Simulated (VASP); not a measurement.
Method: PBE GGA, VASP's PBE PAW potentials (set 64) (plane waves; VASP).

A VASP calculation is set up with these files.

File KPOINTS:
```
Automatic mesh
0
Gamma
8 8 1
0 0 0
```

### INCAR
```
! general
SYSTEM = Ca(111) slab
PREC   = Normal
ENCUT  = 400   ! plane-wave cut-off (eV)
LREAL  = .FALSE.   ! projection in real space or not
LASPH  = .TRUE.

! electronic loop
EDIFF  = 1E-5   ! SCF stop (eV)
NELM   = 100   ! most electronic steps
NELMIN = 4
ALGO   = Normal   ! blocked Davidson

! smearing
ISMEAR = 1   ! Methfessel-Paxton
SIGMA  = 0.1   ! width (eV)

! functional
GGA    = PE

! ions
IBRION = 2
NSW    = 50   ! most ionic steps
ISIF   = 2   ! forces and stress, cell fixed
EDIFFG = -0.03   ! ionic stop

! output
LWAVE  = .TRUE.
LCHARG = .FALSE.

! other
LDIPOL = .TRUE.
IDIPOL = 3
DIPOL  = 0.5 0.5 0.5
```

POSCAR:
```
Ca(111) slab
1
    3.9066755859    -0.0000000000    -0.0000000000
   -1.9533377930     3.3832799744     0.0000000000
    0.0000000000     0.0000000000    30.8007462674
Ca
5
Direct
  0.6666670000   0.3333330000   0.2928760000
  0.3333330000   0.6666670000   0.3964380000
  0.0000000000   0.0000000000   0.5000000000
  0.6666670000   0.3333330000   0.6035620000
  0.3333330000   0.6666670000   0.7071240000
```

POTCAR, in this order: Ca_sv (PBE.64 set). Program: vasp_std.

The run wrote:

OSZICAR:
```
       N       E                     dE             d eps       ncg     rms          rms(c)
DAV:   1     0.324975692373E+03    0.32498E+03   -0.23351E+04   880   0.114E+03
DAV:   2     0.182834659745E+02   -0.30669E+03   -0.30244E+03   660   0.356E+02
DAV:   3    -0.580262470540E+01   -0.24086E+02   -0.23817E+02  1040   0.575E+01
DAV:   4    -0.943549834583E+01   -0.36329E+01   -0.36060E+01  1104   0.241E+01
DAV:   5    -0.968973106937E+01   -0.25423E+00   -0.25372E+00   946   0.505E+00    0.529E+00
DAV:   6    -0.102093557702E+02   -0.51962E+00   -0.14232E+01   816   0.110E+01    0.486E+00
DAV:   7    -0.892608754050E+01    0.12833E+01   -0.82045E+00   792   0.666E+00    0.276E+00
DAV:   8    -0.887193930962E+01    0.54148E-01   -0.15165E+00   788   0.381E+00    0.613E-01
DAV:   9    -0.887900813141E+01   -0.70688E-02   -0.13621E-01   904   0.114E+00    0.350E-01
DAV:  10    -0.887866348442E+01    0.34465E-03   -0.20587E-02   800   0.519E-01    0.127E-01
DAV:  11    -0.887930304080E+01   -0.63956E-03   -0.62688E-03   968   0.350E-01    0.779E-02
DAV:  12    -0.887932394842E+01   -0.20908E-04   -0.12703E-03   776   0.214E-01    0.438E-02
DAV:  13    -0.887941836720E+01   -0.94419E-04   -0.50427E-04   752   0.621E-02    0.231E-02
DAV:  14    -0.887961165029E+01   -0.19328E-03   -0.25363E-04   808   0.125E-01    0.170E-02
DAV:  15    -0.887968829583E+01   -0.76646E-04   -0.98610E-05   632   0.560E-02    0.982E-03
DAV:  16    -0.887978351726E+01   -0.95221E-04   -0.57643E-05   656   0.325E-02    0.100E-02
DAV:  17    -0.887982162815E+01   -0.38111E-04   -0.18551E-05   552   0.250E-02    0.266E-03
DAV:  18    -0.887984512117E+01   -0.23493E-04   -0.89178E-06   484   0.981E-03    0.334E-03
DAV:  19    -0.887985097765E+01   -0.58565E-05   -0.37543E-06   480   0.114E-02
   1 F= -.88798510E+01 E0= -.88797185E+01  d E =-.887985E+01
       N       E                     dE             d eps       ncg     rms          rms(c)
DAV:   1    -0.888040551604E+01   -0.56039E-03   -0.15803E-01   624   0.292E+00    0.780E-02
DAV:   2    -0.888072116955E+01   -0.31565E-03   -0.41297E-03   708   0.456E-01    0.336E-02
DAV:   3    -0.888081358434E+01   -0.92415E-04   -0.14640E-03   938   0.122E-01    0.333E-02
DAV:   4    -0.888068491093E+01    0.12867E-03   -0.70338E-04   624   0.772E-02    0.985E-03
DAV:   5    -0.888068917408E+01   -0.42632E-05   -0.28322E-05   568   0.223E-02
   2 F= -.88806892E+01 E0= -.88805230E+01  d E =-.838196E-03
       N       E                     dE             d eps       ncg     rms          rms(c)
DAV:   1    -0.888020757760E+01    0.47733E-03   -0.14228E+00   600   0.876E+00    0.234E-01
DAV:   2    -0.888299148779E+01   -0.27839E-02   -0.36965E-02   696   0.137E+00    0.100E-01
DAV:   3    -0.888381599523E+01   -0.82451E-03   -0.12614E-02   976   0.347E-01    0.100E-01
DAV:   4    -0.888266365893E+01    0.11523E-02   -0.64227E-03   744   0.232E-01    0.297E-02
DAV:   5    -0.888268815161E+01   -0.24493E-04   -0.25371E-04   712   0.591E-02    0.120E-02
DAV:   6    -0.888268944469E+01   -0.12931E-05   -0.22930E-05   544   0.182E-02
   3 F= -.88826894E+01 E0= -.88824231E+01  d E =-.283847E-02
       N       E                     dE             d eps       ncg     rms          rms(c)
DAV:   1    -0.887455971665E+01    0.81284E-02   -0.56964E+00   600   0.174E+01    0.465E-01
DAV:   2    -0.888569956366E+01   -0.11140E-01   -0.14779E-01   696   0.271E+00    0.199E-01
DAV:   3    -0.888893196280E+01   -0.32324E-02   -0.50508E-02   960   0.649E-01    0.203E-01
DAV:   4    -0.888432990599E+01    0.46021E-02   -0.26140E-02   762   0.453E-01    0.595E-02
DAV:   5    -0.888442704560E+01   -0.97140E-04   -0.10201E-03   880   0.109E-01    0.235E-02
DAV:   6    -0.888443003352E+01   -0.29879E-05   -0.84671E-05   666   0.308E-02
   4 F= -.88844300E+01 E0= -.88839886E+01  d E =-.457906E-02
```

**OUTCAR**
```
------------------------ aborting loop because EDIFF is reached ----------------------------------------
  FORCE on cell =-STRESS in cart. coord.  units (eV):
  Direction    XX          YY          ZZ          XY          YZ          ZX
  --------------------------------------------------------------------------------------
  Total        0.1384910      0.1384910     -0.4536261     -0.0000000      0.0000000      0.0000000
  in kB        0.5450367      0.5450366     -1.7852626     -0.0000000      0.0000000      0.0000000
  external PRESSURE =      -0.2317297 kB  Pullay stress =       0.0000000 kB
  volume of cell :      407.11
      direct lattice vectors                 reciprocal lattice vectors
     3.906675586  0.000000000  0.000000000     0.255972112  0.147785582  0.000000000
    -1.953337793  3.383279974  0.000000000     0.000000000  0.295571164  0.000000000
     0.000000000  0.000000000 30.800746267     0.000000000  0.000000000  0.032466746
 POSITION                                       TOTAL-FORCE (eV/Angst)
 -----------------------------------------------------------------------------------
      1.95334      1.12776      9.05619         0.000000      0.000000      0.020062
     -0.00000      2.25552     12.18190         0.000000     -0.000000      0.021782
      0.00000      0.00000     15.40037        -0.000000      0.000000      0.000000
      1.95334      1.12776     18.61885         0.000000      0.000000     -0.021782
     -0.00000      2.25552     21.74456        -0.000000      0.000000     -0.020062
 -----------------------------------------------------------------------------------
    total drift:                               -0.000000      0.000000      0.000000
  FREE ENERGIE OF THE ION-ELECTRON SYSTEM (eV)
  ---------------------------------------------------
  free  energy   TOTEN  =        -8.8844300335 eV

  energy  without entropy=       -8.8831057423  energy(sigma->0) =       -8.88398860

 reached required accuracy - stopping structural energy minimisation
```
(Selected blocks of OUTCAR.)

**CONTCAR**
```
Ca(111) slab
   1.00000000000000
     3.9066755859000000    0.0000000000000000    0.0000000000000000
    -1.9533377930000000    3.3832799744000002    0.0000000000000000
     0.0000000000000000    0.0000000000000000   30.8007462674000010
  Ca
     5
Direct
     0.6666669999999968    0.3333330000000032    0.2940250230917769
     0.3333330000000032    0.6666669999999968    0.3955066036321847
     0.0000000000000000    0.0000000000000000    0.5000000000000000
     0.6666669999999968    0.3333330000000032    0.6044933963678154
     0.3333330000000032    0.6666669999999968    0.7059749769082230
```

The cell is a thin slab with vacuum, built from Ca (fcc): (111) face.
